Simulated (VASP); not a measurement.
OSZICAR of a VASP run on Ni3Al (L1_2):

**OSZICAR**
```
       N       E                     dE             d eps       ncg     rms          rms(c)
DAV:   1     0.200405485838E+03    0.20041E+03   -0.14622E+04  4488   0.209E+03
DAV:   2    -0.705488819852E+01   -0.20746E+03   -0.20046E+03  4488   0.371E+02
DAV:   3    -0.176631751897E+02   -0.10608E+02   -0.97304E+01  4872   0.111E+02
DAV:   4    -0.179176212281E+02   -0.25445E+00   -0.25233E+00  5060   0.160E+01
DAV:   5    -0.179258578353E+02   -0.82366E-02   -0.82444E-02  5456   0.264E+00    0.193E+01
DAV:   6    -0.188563011445E+02   -0.93044E+00   -0.72100E+01  5000   0.139E+02    0.202E+01
DAV:   7    -0.139030037543E+02    0.49533E+01   -0.20575E+01  4940   0.746E+01    0.240E+00
DAV:   8    -0.138815832287E+02    0.21421E-01   -0.45162E-01  4788   0.572E+00    0.145E+00
DAV:   9    -0.138569930560E+02    0.24590E-01   -0.48462E-02  5892   0.318E+00    0.443E-01
DAV:  10    -0.138569182373E+02    0.74819E-04   -0.17781E-03  5372   0.535E-01    0.402E-01
DAV:  11    -0.138576782720E+02   -0.76003E-03   -0.84427E-04  5740   0.462E-01    0.515E-01
DAV:  12    -0.138557704138E+02    0.19079E-02   -0.25766E-03  5532   0.931E-01    0.384E-01
DAV:  13    -0.138544177408E+02    0.13527E-02   -0.13118E-02  5424   0.192E+00    0.152E-01
DAV:  14    -0.138548783336E+02   -0.46059E-03   -0.93530E-04  4604   0.488E-01    0.107E-01
DAV:  15    -0.138548629211E+02    0.15413E-04   -0.44563E-05  6384   0.134E-01    0.691E-02
DAV:  16    -0.138548303772E+02    0.32544E-04   -0.39614E-05  5380   0.106E-01    0.444E-02
DAV:  17    -0.138548357751E+02   -0.53979E-05   -0.12099E-05  5884   0.757E-02    0.316E-02
DAV:  18    -0.138548080963E+02    0.27679E-04   -0.28424E-05  5528   0.899E-02    0.124E-02
DAV:  19    -0.138548051972E+02    0.28990E-05   -0.70231E-06  5440   0.364E-02    0.820E-03
DAV:  20    -0.138548050446E+02    0.15267E-06   -0.67570E-07  4512   0.146E-02    0.210E-03
DAV:  21    -0.138548051192E+02   -0.74577E-07   -0.26017E-07  3300   0.669E-03
   1 F= -.13854805E+02 E0= -.13854805E+02  d E =0.000000E+00  mag=     0.0002
```

### Question
Which electronic solver shows in the log?

### Answer
It is blocked Davidson (ALGO = Normal, or the opening steps of other solvers). The INCAR had ALGO = Normal.

### Question
How was spin treated?

### Answer
Collinear spin (ISPIN = 2): the summary line carries one mag value, 0.00 μB in the cell. The run started from 0.2 μB on each Ni and lost its moment, though real Ni3Al is a weak ferromagnet. Larger starting moments weren't tried here, so this may not be the lowest state.

### Question
Can the final energy be trusted as converged?

### Answer
Yes, for the non-magnetic state it reached: the calculation finished and met its thresholds. That doesn't show that this state is the ground state. It stopped with EDIFF = 1E-7, NELM = 100 (rev-vdW-DF2, plane waves, VASP's PBE PAW potentials (set 64)).

The compound is Ni3Al in the L1_2 structure. It was relaxed first.
